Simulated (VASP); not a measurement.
Computed with PBE GGA, VASP's PBE PAW potentials (set 64) (plane waves; VASP).

The input files of a VASP run:

File POSCAR:
```
TlCl
1.0
  3.8374700000   0.0000000000   0.0000000000
  0.0000000000   3.8374700000   0.0000000000
  0.0000000000   0.0000000000   3.8374700000
Tl Cl
1 1
Cart
 -0.0104839680   0.0129361114   0.0005295709
  1.9292189680   1.9057988886   1.9182054291
```

**INCAR**
```
! general
SYSTEM =TlCl
PREC   =Accurate
ENCUT  =300   ! plane-wave cut-off (eV)
LREAL  =F
LASPH  =T   ! aspherical one-centre terms

! electronic loop
EDIFF  =1E-6   ! SCF stop (eV)
NELM   =100   ! most electronic steps
ALGO   =Normal   ! blocked Davidson
LMAXMIX=4   ! l cut-off of mixed one-centre charges

! smearing
ISMEAR =0
SIGMA  =0.01   ! width (eV)

! functional
GGA    =PE

! ions
ISIF   =2   ! forces and stress, cell fixed

! output
LWAVE  =F
LCHARG =F
```

**KPOINTS**
```
Regular mesh
0
gamma
7 7 7
0 0 0
```

POTCAR, in this order: Tl_d Cl (PBE.64 set). Program: vasp_std.

The run wrote:

OSZICAR:
```
       N       E                     dE             d eps       ncg     rms          rms(c)
DAV:   1     0.661828198359E+02    0.66183E+02   -0.77354E+03  5422   0.798E+02
DAV:   2    -0.402477517126E+01   -0.70208E+02   -0.67861E+02  6064   0.193E+02
DAV:   3    -0.640158805039E+01   -0.23768E+01   -0.23733E+01  5434   0.339E+01
DAV:   4    -0.641682758335E+01   -0.15240E-01   -0.15239E-01  5896   0.325E+00
DAV:   5    -0.641700908683E+01   -0.18150E-03   -0.18150E-03  5710   0.331E-01    0.330E+00
DAV:   6    -0.603509607443E+01    0.38191E+00   -0.76015E-01  5650   0.510E+00    0.217E+00
DAV:   7    -0.600823713444E+01    0.26859E-01   -0.15471E-01  4924   0.206E+00    0.130E+00
DAV:   8    -0.600773936527E+01    0.49777E-03   -0.22251E-02  5452   0.116E+00    0.192E-01
DAV:   9    -0.600736933530E+01    0.37003E-03   -0.20641E-03  5854   0.264E-01    0.963E-02
DAV:  10    -0.600757124999E+01   -0.20191E-03   -0.50417E-04  5014   0.130E-01    0.296E-02
DAV:  11    -0.600756581471E+01    0.54353E-05   -0.26614E-05  5908   0.402E-02    0.868E-03
DAV:  12    -0.600756629117E+01   -0.47646E-06   -0.31388E-06  5024   0.142E-02
   1 F= -.60075663E+01 E0= -.60075663E+01  d E =-.116131E-65
```

**OUTCAR**
```
------------------------ aborting loop because EDIFF is reached ----------------------------------------
  FORCE on cell =-STRESS in cart. coord.  units (eV):
  Direction    XX          YY          ZZ          XY          YZ          ZX
  --------------------------------------------------------------------------------------
  Total        0.2576961      0.2577943      0.2575405     -0.0014179      0.0000730     -0.0000592
  in kB        7.3060635      7.3088483      7.3016520     -0.0401997      0.0020706     -0.0016790
  external PRESSURE =       7.3055213 kB  Pullay stress =       0.0000000 kB
  volume of cell :       56.51
      direct lattice vectors                 reciprocal lattice vectors
     3.837470000  0.000000000  0.000000000     0.260588356  0.000000000  0.000000000
     0.000000000  3.837470000  0.000000000     0.000000000  0.260588356  0.000000000
     0.000000000  0.000000000  3.837470000     0.000000000  0.000000000  0.260588356
  FREE ENERGIE OF THE ION-ELECTRON SYSTEM (eV)
  ---------------------------------------------------
  free  energy   TOTEN  =        -6.0075662912 eV

  energy  without entropy=       -6.0075662912  energy(sigma->0) =       -6.00756629
```
(Selected blocks of OUTCAR.)

At this cut-off the stress carries a Pulay error, which pulls relaxed volumes low.

The structure comes from a computed database's TlCl entry; how it stands against other phases isn't given here. The cell was not relaxed at this level, atoms are displaced from their ideal sites.
